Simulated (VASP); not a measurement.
SrTe (relaxed from the rock salt structure, space group Fm-3m) is relaxed at rising pressure, each step from the one before. Symmetry mostly holds the structure type, and other phases were not tried. The mesh and the smearing change along the series, which can leave a small step in it.

Here is the system:

Space group Fm-3m (No. 225); a = b = c = 6.617 Å, α = β = γ = 90.00°

| atom | site | symmetry | x | y | z |
|---|---|---|---|---|---|
| Sr | 4a | m-3m | 0.0000 | 0.0000 | 0.0000 |
| Te | 4b | m-3m | 0.5000 | 0.5000 | 0.5000 |
(The calculation used a cell of 2 atoms; values per cell refer to that cell.)

The numbers are results of PBEsol GGA, VASP's PBE PAW potentials (set 64) (plane waves; VASP), not measurements. Run with 500 eV cut-off, Γ-centred meshes as listed below, Gaussian smearing of 0.050 eV up to 20 GPa and first-order Methfessel–Paxton smearing of 0.1 eV at 30 and 45 GPa, potentials Sr_sv Te.

| P (GPa) | V (Å³/atom) | H − H(0) (eV/atom) | space group | k-mesh |
|---|---|---|---|---|
| 0 | 36.22 | 0.000 | Fm-3m | 7×7×7 |
| 5 | 32.39 | 1.065 | Fm-3m | 7×7×7 |
| 10 | 30.00 | 2.036 | Fm-3m | 7×7×7 |
| 20 | 26.84 | 3.800 | Fm-3m | 8×8×8 |
| 30 | 24.73 | 5.404 | Fm-3m | 11×11×11 |
| 45 | 22.49 | 7.608 | Fm-3m | 11×11×11 |

Pressures at which the relaxation failed are left out.

The structure was generated: SrTe was put into the rock salt type (Fm-3m), which need not be its known phase.
